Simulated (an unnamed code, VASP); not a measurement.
SnCl2 in VASP and in the unnamed code

```
Sn Cl
1.0
     4.22937    0.00000    0.00000
    -2.11468    3.66274    0.00000
     0.00000    0.00000   32.00000
Sn Cl
1 2
Direct
  0.00000 0.00000 0.50000
  0.33333 0.66667 0.54745
  0.66667 0.33333 0.45255
```

Alike in both runs: task single point; functional PBE; dispersion D3(BJ); k mesh 9 × 9 × 1; occupations gaussian, width 0.02 eV; no spin polarisation.

|  | VASP | unnamed code |
| --- | --- | --- |
| version | VASP 6.6.1 | unnamed code |
| potentials or method | VASP PAW PBE potentials, release 64 (Sn_d, Cl) | scalar-relativistic, plane waves, PAW |
| plane-wave cutoff (eV) | 520 | 420 |
| valence electrons in the cell | 28 | 28 |

The unnamed code gave:

- gap on the k mesh at the Fermi level (eV): 2.42
- least direct gap on the mesh (eV): 3.14
- dispersion energy (meV/atom): -143.8

Problem. Which values does VASP return?

Solution. gap on the k mesh at the Fermi level (eV): 2.42; least direct gap on the mesh (eV): 3.14; dispersion energy (meV/atom): -143.9.

The functional is the same, so the differences come from potentials, cutoffs and numerics. The unnamed code warned: «xc_potential_rough_in_thin_density».

Caveats: spin-orbit coupling is left out, which moves the levels of the heavy elements.

Time and hardware:

- unnamed code: 51 s of wall time on 1 thread (processor not recorded), started by `dft run input.yaml --threads 1 --pin off --max-ram 3072MiB --backend cpu --events-out ev --progress --plain --runs-dir out`.

Each time is that of a single run on a shared host, so it is rough. A time includes anything else that the run computed. The unnamed code was a development build.
